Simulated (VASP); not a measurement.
# Al4BiSb3 (I-42m) in VASP: a series of runs

Aim: see how the results for Al4BiSb3 move with the level of theory and the settings. Levels: PBE, r2SCAN. Tasks: single point.

All numbers are computed with VASP 6.6.1; they aren't measurements. Logs are shortened: lines on timing, memory, paths and dates and some standing lists are left out, and cuts for length are marked.

## 1. The cell of the first run

The structure is tetragonal, space group I-42m (No. 121). The conventional cell has a = 6.337 Å, b = 6.337 Å, c = 12.674 Å, α = 90.00°, β = 90.00°, γ = 90.00°. Sb (site symmetry -4) has 4 Al at 2.73 Å within 3.6 Å. Sb (site symmetry -42m) has 4 Al at 2.72 Å within 3.6 Å. Al (site symmetry m) has 3 Sb at 2.72 to 2.73 Å and 1 Bi at 2.79 Å within 3.6 Å. Bi (site symmetry -42m) has 4 Al at 2.79 Å within 3.7 Å.

## 2. Single point, PBE (31.81 Å³/atom)

INCAR reads:

```
SYSTEM = Al4BiSb3
ALGO = Normal
EDIFF = 1E-7
ENCUT = 520
GGA = PE
ISIF = 2
ISMEAR = 0
LASPH = .TRUE.
LCHARG = .FALSE.
LREAL = .FALSE.
LWAVE = .FALSE.
NBANDS = 31
NELM = 80
PREC = Accurate
SIGMA = 0.01
```

KPOINTS reads:

```
k-points
0
G
  6 6 6
  0 0 0
```

POSCAR reads:

```
Al4BiSb3
1.0
   -3.1682769852      3.1682769852      6.3370944958
    3.1682769852     -3.1682769852      6.3370944958
    3.1682769852      3.1682769852     -6.3370944958
Sb Al Bi
3 4 1
Direct
    0.2500000000      0.7500000000      0.5000000000
    0.5000000000      0.5000000000      0.0000000000
    0.7500000000      0.2500000000      0.5000000000
    0.8719833076      0.3815072447      0.0000000000
    0.1280166924      0.1280166924      0.5095239372
    0.3815072447      0.8719833076      0.0000000000
    0.6184927553      0.6184927553      0.4904760628
    0.0000000000      0.0000000000      0.0000000000
```

Potentials or basis: VASP PAW PBE potentials, release 64 (Sb, Al, Bi_d).

Command:

```bash
cat potpaw_PBE.64/Sb/POTCAR potpaw_PBE.64/Al/POTCAR potpaw_PBE.64/Bi_d/POTCAR > POTCAR
mpirun -np 1 vasp_std > vasp.out
```

OUTCAR:

```text
SYSTEM = Al4BiSb3
   EDIFF = 1E-7
   ENCUT = 520
   GGA = PE
   ISIF = 2
   ISMEAR = 0
   LASPH = .TRUE.
   LREAL = .FALSE.
   NELM = 80
   PREC = Accurate

 ion  position               nearest neighbor table
   1  0.250  0.750  0.500-   5 2.73   6 2.73   4 2.73   7 2.73
   2  0.500  0.500  0.000-   7 2.72   6 2.72   4 2.72   5 2.72
   3  0.750  0.250  0.500-   5 2.73   4 2.73   6 2.73   7 2.73
   4  0.872  0.382  0.000-   2 2.72   1 2.73   3 2.73   8 2.79
   5  0.128  0.128  0.510-   2 2.72   1 2.73   3 2.73   8 2.79
   6  0.382  0.872  0.000-   2 2.72   3 2.73   1 2.73   8 2.79
   7  0.618  0.618  0.490-   2 2.72   1 2.73   3 2.73   8 2.79
   8  0.000  0.000  0.000-   4 2.79   6 2.79   7 2.79   5 2.79

  LATTYP: Found a body centered tetragonal cell.
 ALAT       =     6.3365539704
 C/A-ratio  =     2.0001706055

  Lattice vectors:

 A1 = (  -3.1682769852,   3.1682769852,   6.3370944958)
 A2 = (   3.1682769852,  -3.1682769852,   6.3370944958)
 A3 = (   3.1682769852,   3.1682769852,  -6.3370944958)

Analysis of symmetry for initial positions (statically):
=====================================================================
 Subroutine PRICEL returns:
 Original cell was already a primitive cell.

 Routine SETGRP: Setting up the symmetry group for a
 body centered tetragonal supercell.

 Subroutine GETGRP returns: Found  8 space group operations
 (whereof  8 operations were pure point group operations)
 out of a pool of 16 trial point group operations.

The static configuration has the point symmetry D_2d.

Analysis of symmetry for dynamics (positions and initial velocities):
=====================================================================
 Subroutine PRICEL returns:
 Original cell was already a primitive cell.

 Routine SETGRP: Setting up the symmetry group for a
 body centered tetragonal supercell.

 Subroutine GETGRP returns: Found  8 space group operations
 (whereof  8 operations were pure point group operations)
 out of a pool of 16 trial point group operations.

The dynamic configuration has the point symmetry D_2d.

 Subroutine INISYM returns: Found  8 space group operations
 (whereof  8 operations are pure point group operations),
 and found     1 'primitive' translations

----------------------------------------------------------------------------------------

                                     Primitive cell

  volume of cell :     254.4465

  direct lattice vectors                    reciprocal lattice vectors
    -3.168276985  3.168276985  6.337094496     0.000000000  0.157814485  0.078900512
     3.168276985 -3.168276985  6.337094496     0.157814485  0.000000000  0.078900512
     3.168276985  3.168276985 -6.337094496     0.157814485  0.157814485  0.000000000

  length of vectors
     7.761103321  7.761103321  7.761103321     0.176438948  0.176438948  0.223183385

  position of ions in fractional coordinates (direct lattice)
     0.250000000  0.750000000  0.500000000
     0.500000000  0.500000000  0.000000000
     0.750000000  0.250000000  0.500000000
     0.871983308  0.381507245  0.000000000
     0.128016692  0.128016692  0.509523937
     0.381507245  0.871983308  0.000000000
     0.618492755  0.618492755  0.490476063
     0.000000000  0.000000000  0.000000000

  ion indices of the primitive-cell ions
   primitive index   ion index
                 1           1
                 2           2
                 3           3
                 4           4
                 5           5
                 6           6
                 7           7
                 8           8

----------------------------------------------------------------------------------------

 KPOINTS: k-points

Automatic generation of k-mesh.
 Grid dimensions read from file:
 generate k-points for:    6    6    6

 Generating k-lattice:

  Cartesian coordinates                     Fractional coordinates (reciprocal lattice)
     0.000000000  0.026302414  0.013150085     0.166666667 -0.000000000  0.000000000
     0.026302414  0.000000000  0.013150085    -0.000000000  0.166666667  0.000000000
     0.026302414  0.026302414  0.000000000     0.000000000  0.000000000  0.166666667

  Length of vectors
     0.029406491  0.029406491  0.037197231

  Shift w.r.t. Gamma in fractional coordinates (k-lattice)
     0.000000000  0.000000000  0.000000000

 Subroutine IBZKPT returns following result:
 ===========================================

 Found     30 irreducible k-points:

 Following reciprocal coordinates:
            Coordinates               Weight
  0.000000  0.000000  0.000000      1.000000
  0.166667  0.000000  0.000000      8.000000
  0.333333  0.000000  0.000000      8.000000
  0.500000  0.000000  0.000000      4.000000
  0.166667  0.166667 -0.000000      8.000000
  0.333333  0.166667 -0.000000     16.000000
[... 16 lines left out ...]
 -0.333333 -0.333333  0.166667      8.000000
 -0.166667 -0.333333  0.166667      8.000000
 [... further k-points ...]
   k-points           NKPTS =     30   k-points in BZ     NKDIM =     30   number of bands    NBANDS=     31
   number of dos      NEDOS =    301   number of ions     NIONS =      8
   total plane-waves  NPLWV = 216000
   dimension x,y,z NGX =    60 NGY =   60 NGZ =   60
   dimension x,y,z NGXF=   120 NGYF=  120 NGZF=  120
   ions per type =               3   4   1
   NGX,Y,Z   is equivalent  to a cutoff of  12.85, 12.85, 12.85 a.u.
   NGXF,Y,Z  is equivalent  to a cutoff of  25.70, 25.70, 25.70 a.u.
 SYSTEM =  Al4BiSb3
   PREC   = accura    normal or accurate (medium, high low for compatibility)
   ISTART =      0    job   : 0-new  1-cont  2-samecut
   ICHARG =      2    charge: 1-file 2-atom 10-const
   ISPIN  =      1    spin polarized calculation?
   LNONCOLLINEAR =      F non collinear calculations
   LSORBIT =      F    spin-orbit coupling
   LASPH  =      T    aspherical Exc in radial PAW
   ENCUT  =  520.0 eV  38.22 Ry    6.18 a.u.  14.43 14.43 14.43*2*pi/ulx,y,z
   NELM   =     80;   NELMIN=  2; NELMDL= -5     # of ELM steps
   EDIFF  = 0.1E-06   stopping-criterion for ELM
   LREAL  =      F    real-space projection
   EDIFFG = 0.1E-05   stopping-criterion for IOM
   NSW    =      0    number of steps for IOM
   IBRION =     -1    ionic relax: 0-MD 1-quasi-New 2-CG
   NFREE  =      0    steps in history (QN), initial steepest desc. (CG)
   ISIF   =      2    stress and relaxation
   ISYM   =      2    0-nonsym 1-usesym 2-fastsym
   POTIM  = 0.5000    time-step for ionic-motion
   TEBEG  =    0.0;   TEEND  =   0.0 temperature during run
   PSTRESS=    0.0 pullay stress
   NELECT =      42.0000    total number of electrons
   NUPDOWN=      -1.0000    fix difference up-down
   EMIN   =  10.00;   EMAX   =-10.00  energy-range for DOS
   EFERMI =   0.00;   METHOD = LEGACY
   ISMEAR =     0;   SIGMA  =   0.01  broadening in eV -4-tet -1-fermi 0-gaus
   EFERMI_NEDOS =   21; number of points for ismear=-14 and -15
   IALGO  =     38    algorithm
   IMIX   =      4    mixing-type and parameters
     AMIX     =   0.40;   BMIX     =  1.00
     AMIX_MAG =   1.60;   BMIX_MAG =  1.00
  volume/ion in A,a.u.               =      31.81       214.64
  Fermi-wavevector in a.u.,A,eV,Ry     =   0.898033  1.697037 10.972606  0.806464
  Thomas-Fermi vector in A             =   2.020692
   LORBIT       =      0    0 simple, 1 ext, 2 COOP (PROOUT), +10 PAW based schemes
   GGA     = PE    functional components
   LHFCALC =     F    Hartree Fock is set to
   AEXX    =    0.0000 exact exchange contribution
   IVDW    =     0    specifies the selected vdW correction
   LEPSILON=     F    determine dielectric tensor
   LRPA    =     F    only Hartree local field effects (RPA)
 non-spin polarized calculation
 Gauss-broadening in eV      SIGMA  =   0.01
  energy-cutoff  :      520.00
  volume of cell :      254.45
 maximum number of plane-waves:      6906
 NGX is ok and might be reduce to    60
   NGX = 29   NGY = 29   NGZ = 29

 number of electron      42.0000000 magnetization

 Free energy of the ion-electron system (eV)
  ---------------------------------------------------
  ext. energy  EPLUGINS =         0.00000000
  ---------------------------------------------------
  free energy    TOTEN  =       -32.10668697 eV

  energy without entropy =      -32.10668697  energy(sigma->0) =      -32.10668697

 E-fermi :   4.2087     XC(G=0):  -8.3729

 val. band max:        4.1325576131   @ k =   0.0000   0.0000   0.0000
 cond. band min:       4.7269261277   @ k =   0.0000   0.0000   0.0000
 fundamental gap:      0.5943685146
 Fermi energy:         4.2086654725

 k-point     1 :       0.0000    0.0000    0.0000
  band No.  band energies     occupation
      1     -17.7875      2.00000
      2     -17.7871      2.00000
      3     -17.7871      2.00000
      4     -17.7597      2.00000
      5     -17.7597      2.00000
      6      -6.7020      2.00000
[... 23 lines left out ...]
     30       8.2214      0.00000
     31       8.2215      0.00000

 k-point     2 :       0.1667    0.0000    0.0000
  band No.  band energies     occupation
      1     -17.7875      2.00000
      2     -17.7872      2.00000
      3     -17.7872      2.00000
      4     -17.7597      2.00000
      5     -17.7596      2.00000
      6      -6.6369      2.00000
[... 23 lines left out ...]
     30       7.7696      0.00000
     31       8.2855      0.00000

 k-point     3 :       0.3333    0.0000    0.0000
  band No.  band energies     occupation
      1     -17.7875      2.00000
      2     -17.7872      2.00000
      3     -17.7871      2.00000
      4     -17.7597      2.00000
      5     -17.7596      2.00000
      6      -6.4818      2.00000
[... 23 lines left out ...]
     30       8.2641      0.00000
     31       8.5288      0.00000

 k-point     4 :       0.5000    0.0000    0.0000
  band No.  band energies     occupation
      1     -17.7875      2.00000
      2     -17.7872      2.00000
      3     -17.7871      2.00000
      4     -17.7597      2.00000
      5     -17.7596      2.00000
      6      -6.3847      2.00000
[... 23 lines left out ...]
     30       8.4390      0.00000
     31       8.4568      0.00000

 k-point     5 :       0.1667    0.1667   -0.0000
  band No.  band energies     occupation
      1     -17.7875      2.00000
      2     -17.7872      2.00000
      3     -17.7872      2.00000
      4     -17.7597      2.00000
      5     -17.7596      2.00000
      6      -6.5569      2.00000
[... 23 lines left out ...]
     30       8.1420      0.00000
     31       8.1508      0.00000
[... 542 lines left out ...]
     30       8.1990      0.00000
     31       8.7333      0.00000

 k-point    22 :      -0.1667    0.5000    0.1667
  band No.  band energies     occupation
      1     -17.7875      2.00000
      2     -17.7872      2.00000
      3     -17.7871      2.00000
      4     -17.7597      2.00000
      5     -17.7596      2.00000
      6      -6.4094      2.00000
[... 23 lines left out ...]
     30       8.0562      0.00000
     31       8.2698      0.00000

 k-point    23 :      -0.3333   -0.3333    0.1667
  band No.  band energies     occupation
      1     -17.7875      2.00000
      2     -17.7871      2.00000
      3     -17.7871      2.00000
      4     -17.7597      2.00000
      5     -17.7596      2.00000
      6      -6.4560      2.00000
[... 23 lines left out ...]
     30       8.1789      0.00000
     31       8.7561      0.00000

 k-point    24 :      -0.1667   -0.3333    0.1667
  band No.  band energies     occupation
      1     -17.7875      2.00000
      2     -17.7872      2.00000
      3     -17.7871      2.00000
      4     -17.7597      2.00000
      5     -17.7596      2.00000
      6      -6.5487      2.00000
[... 23 lines left out ...]
     30       7.6835      0.00000
     31       8.2877      0.00000

 [... further k-points ...]

------------------------ aborting loop because EDIFF is reached ----------------------------------------

  FORCE on cell =-STRESS in cart. coord.  units (eV):
  Direction    XX          YY          ZZ          XY          YZ          ZX
  --------------------------------------------------------------------------------------
  -------------------------------------------------------------------------------------
  Total       -1.8979594     -1.8979594     -1.8986178      0.0000000      0.0000000      0.0000000
  in kB      -11.9509119    -11.9509119    -11.9550574      0.0000000      0.0000000      0.0000000
  external PRESSURE =     -11.9522937 kB  Pullay stress =       0.0000000 kB

 VOLUME and BASIS-vectors are now :
 -----------------------------------------------------------------------------
  energy-cutoff  :      520.00
  volume of cell :      254.45
      direct lattice vectors                 reciprocal lattice vectors
    -3.168276985  3.168276985  6.337094496     0.000000000  0.157814485  0.078900512
     3.168276985 -3.168276985  6.337094496     0.157814485  0.000000000  0.078900512
     3.168276985  3.168276985 -6.337094496     0.157814485  0.157814485  0.000000000

 POSITION                                       TOTAL-FORCE (eV/Angst)
 -----------------------------------------------------------------------------------
      3.16828      0.00000      3.16855        -0.000000     -0.000000      0.000000
      0.00000      0.00000      6.33709        -0.000000     -0.000000      0.000000
      0.00000      3.16828      3.16855        -0.000000     -0.000000      0.000000
     -1.55396      1.55396      7.94349        -0.008347      0.008347     -0.009362
      1.61431      1.61431     -1.60639        -0.008347     -0.008347      0.009362
      1.55396     -1.55396      7.94349         0.008347     -0.008347     -0.009362
      1.55396      1.55396      4.73070         0.008347      0.008347      0.009362
      0.00000      0.00000      0.00000        -0.000000     -0.000000      0.000000
 -----------------------------------------------------------------------------------
    total drift:                               -0.000000     -0.000000     -0.000001

  FREE ENERGIE OF THE ION-ELECTRON SYSTEM (eV)
  ---------------------------------------------------
  free  energy   TOTEN  =       -32.1066869671 eV

  energy  without entropy=      -32.1066869671  energy(sigma->0) =      -32.10668697
```

It took 7.4 min on 1 thread of Oxide Virtual Turin-like, shared host; peak memory 0.59 GiB.

What came out:

- Free energy: -32.1067 eV
- Pressure: -1.2 GPa
- Largest force: 0.015 eV/Å
- Band gap on the k mesh: 0.59 eV

Forces on the atoms (eV/Å):
```
Sb   0.000  0.000  0.000
Sb   0.000  0.000  0.000
Sb   0.000  0.000  0.000
Al  -0.008  0.008 -0.009
Al  -0.008 -0.008  0.009
Al   0.008 -0.008 -0.009
Al   0.008  0.008  0.009
Bi   0.000  0.000  0.000
```

Levels at points of the mesh, in eV from the valence-band top:
```csv
k point,band 17,band 18,band 19,band 20,band 21,band 22,band 23,band 24,band 25,band 26
"(0.00, 0.00, 0.00)",-2.03,-2.03,0.00,0.00,0.00,0.59,1.26,1.44,2.99,2.99
"(0.50, 0.00, 0.00)",-1.84,-1.78,-1.66,-1.08,-0.88,2.52,2.61,2.70,2.73,2.98
"(0.50, 0.50, 0.00)",-0.98,-0.96,-0.84,-0.73,-0.71,0.83,1.03,2.25,2.37,3.59
"(0.50, 0.50, 0.50)",-1.95,-1.39,-1.39,-1.16,-1.16,1.11,1.40,1.45,1.45,1.64
```

Caveat: spin-orbit coupling is left out, which moves the levels of the heavy elements.

(Continued in part 2 of 2.)
